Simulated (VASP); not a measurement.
Ga2In2P4 (ordered alloy cell): computed properties

The numbers are results of PBEsol GGA, VASP's PBE PAW potentials (set 64) (plane waves; VASP), not measurements.

For Ga₂In₂P₄, the space group is P-4m2 (115) and the primitive cell, with half the atoms of the cell listed below, is a = 3.9933 Å, b = 3.9933 Å, c = 5.6720 Å, α = 90.00°, β = 90.00°, γ = 90.00°. The volume per atom is 22.61 Å³/atom, the band gap (on the k-mesh) is 0.91 eV and the smallest direct gap (on the k-mesh) comes out as 0.91 eV. The band-edge character is direct, Γ to Γ and the density is 4.53 g/cm³.

```xyz
8
Lattice="5.6473 0.0000 0.0000 0.0000 5.6473 0.0000 0.0000 0.0000 5.6720" Properties=species:S:1:pos:R:3 pbc="T T T"
In     0.0000     5.6473     0.0000
In     2.8237     2.8237     0.0000
P      1.4118     1.4118     1.5389
P      4.2355     4.2355     1.5389
P      4.2355     1.4118     4.1331
P      1.4118     4.2355     4.1331
Ga     2.8237     5.6473     2.8360
Ga     0.0000     2.8237     2.8360
```

Unless said otherwise, spin-orbit coupling is left out, though it shifts the bands of the heavy elements here.

The structure was generated: Ga2In2P4 was put into an ordered model structure (P-4m2), which need not be its known phase. It was relaxed first. Symmetry was kept, so distortions that lower it aren't found.
